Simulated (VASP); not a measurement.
These are LDA (Ceperley-Alder, Perdew-Zunger), VASP's LDA PAW potentials (set 64) (plane waves; VASP) values and carry that method's errors. For the first row: Numerical set-up: 400 eV cut-off, 6×6×6 Γ-centred mesh, tetrahedra with Blöchl corrections, potentials Si Ru_pv.

```csv
system,energy (eV/atom)
RuSi (B20),-9.0193
Si (diamond),-5.9588
Ru (hcp),-10.6933
```

The references are the elements' solids at the same level; no temperature or zero-point terms are added.

Q: What is the formation energy per atom of RuSi?

A: The references average (4×(-5.9588) + 4×(-10.6933))/8 = -8.3261 eV, so the formation energy is -9.0193 − (-8.3261) = -0.693 eV/atom.
